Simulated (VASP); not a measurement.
These are r2SCAN meta-GGA, VASP's PBE PAW potentials (set 64) (plane waves; VASP 6.6.1) values and carry that method's errors.

VASP ran on this input.

### KPOINTS
```
Automatic mesh
0
Gamma
5 7 1
0 0 0
```

### INCAR
```
ALGO  =  Normal
DIPOL  =  0.5 0.5 0.5
EDIFF  =  1E-6
ENCUT  =  400
IDIPOL  =  3
ISMEAR  =  1
LASPH  =  .TRUE.
LCHARG  =  .FALSE.
LDIPOL  =  .TRUE.
LMIXTAU  =  .TRUE.
LORBIT  =  11
LREAL  =  .FALSE.
LVHAR  =  .TRUE.
LWAVE  =  .FALSE.
METAGGA  =  R2SCAN
NELM  =  100
NELMIN  =  4
PREC  =  Normal
SIGMA  =  0.1
SYSTEM  =  Si(110) slab
```

### POSCAR
```
Si(110) slab
1
    5.4397818909     0.0000000000     0.0000000000
    0.0000000000     3.8465067347     0.0000000000
    0.0000000000     0.0000000000    26.5637751046
Si
12
Direct
  0.1423571561   0.0000000000   0.6726247248
  0.3576428439   0.5000000000   0.6726247248
  0.6325410200   0.5000000000   0.6076783060
  0.8674589800   0.0000000000   0.6076783060
  0.1263635160   0.0000000000   0.5361722552
  0.3736364840   0.5000000000   0.5361722552
  0.6263635160   0.5000000000   0.4638277448
  0.8736364840   0.0000000000   0.4638277448
  0.1325410200   1.0000000000   0.3923216940
  0.3674589800   0.5000000000   0.3923216940
  0.6423571561   0.5000000000   0.3273752752
  0.8576428439   0.0000000000   0.3273752752
```

POTCAR, in this order: Si (PBE.64 set). Program: vasp_std. Read from the step before: WAVECAR.

Output of the run:

### OSZICAR
```
       N       E                     dE             d eps       ncg     rms          rms(c)
DAV:   1    -0.100208560521E+03   -0.10021E+03   -0.24138E-05   804   0.277E-02    0.166E-03
DAV:   2    -0.100208562624E+03   -0.21027E-05   -0.92497E-07   644   0.647E-03    0.103E-03
DAV:   3    -0.100208561115E+03    0.15090E-05   -0.35238E-07   540   0.374E-03    0.512E-04
DAV:   4    -0.100208562299E+03   -0.11839E-05   -0.38132E-07   484   0.461E-03    0.189E-04
DAV:   5    -0.100208561281E+03    0.10174E-05   -0.33883E-07   484   0.421E-03    0.105E-04
DAV:   6    -0.100208562424E+03   -0.11429E-05   -0.23284E-07   484   0.326E-03    0.596E-05
DAV:   7    -0.100208561651E+03    0.77265E-06   -0.58298E-08   456   0.182E-03
   1 F= -.10020856E+03 E0= -.10021027E+03  d E =0.511399E-02
```

### OUTCAR
```
------------------------ aborting loop because EDIFF is reached ----------------------------------------
  FORCE on cell =-STRESS in cart. coord.  units (eV):
  Direction    XX          YY          ZZ          XY          YZ          ZX
  --------------------------------------------------------------------------------------
  Total        7.6899662      3.2514136     -0.2076719      0.0000000      0.0000000      0.0000000
  in kB       22.1665054      9.3722750     -0.5986191      0.0000000      0.0000000      0.0000000
  external PRESSURE =      10.3133871 kB  Pullay stress =       0.0000000 kB
  volume of cell :      555.82
      direct lattice vectors                 reciprocal lattice vectors
     5.439781891  0.000000000  0.000000000     0.183830900  0.000000000  0.000000000
     0.000000000  3.846506735  0.000000000     0.000000000  0.259976147  0.000000000
     0.000000000  0.000000000 26.563775105     0.000000000  0.000000000  0.037645252
 POSITION                                       TOTAL-FORCE (eV/Angst)
 -----------------------------------------------------------------------------------
      0.77439      0.00000     17.86745        -0.003358      0.000000     -0.022405
      1.94550      1.92325     17.86745         0.003358      0.000000     -0.022405
      3.44089      1.92325     16.14223        -0.010632      0.000000      0.014716
      4.71879      0.00000     16.14223         0.010632     -0.000000      0.014716
      0.68739      0.00000     14.24276         0.000978     -0.000000      0.019768
      2.03250      1.92325     14.24276        -0.000978      0.000000      0.019768
      3.40728      1.92325     12.32102         0.000978      0.000000     -0.019768
      4.75239      0.00000     12.32102        -0.000978      0.000000     -0.019768
      0.72099      0.00000     10.42155        -0.010632      0.000000     -0.014716
      1.99890      1.92325     10.42155         0.010632     -0.000000     -0.014716
      3.49428      1.92325      8.69632        -0.003358      0.000000      0.022405
      4.66539      0.00000      8.69632         0.003358     -0.000000      0.022405
 -----------------------------------------------------------------------------------
    total drift:                               -0.000000     -0.000000      0.000000
  FREE ENERGIE OF THE ION-ELECTRON SYSTEM (eV)
  ---------------------------------------------------
  free  energy   TOTEN  =      -100.2085616513 eV

  energy  without entropy=     -100.2136756426  energy(sigma->0) =     -100.21026632

 total charge

# of ion       s       p       d       tot
------------------------------------------
    1        0.770   0.943   0.000   1.713
    2        0.770   0.943   0.000   1.713
    3        0.757   0.964   0.000   1.721
    4        0.757   0.964   0.000   1.721
    5        0.753   0.951   0.000   1.704
    6        0.753   0.951   0.000   1.704
    7        0.753   0.951   0.000   1.704
    8        0.753   0.951   0.000   1.704
    9        0.757   0.964   0.000   1.721
   10        0.757   0.964   0.000   1.721
   11        0.770   0.943   0.000   1.713
   12        0.770   0.943   0.000   1.713
--------------------------------------------------
tot          9.118  11.434   0.000  20.553
```
(Selected blocks of OUTCAR.)

The cell is a thin slab with vacuum, built from Si (diamond): (110) face. It is the unreconstructed 1×1 surface, run without spin polarisation, and symmetry keeps the two outermost atoms on each side at equal height, so the surface chains can't buckle. The real surface reconstructs, so the energy here isn't that of its ground state.
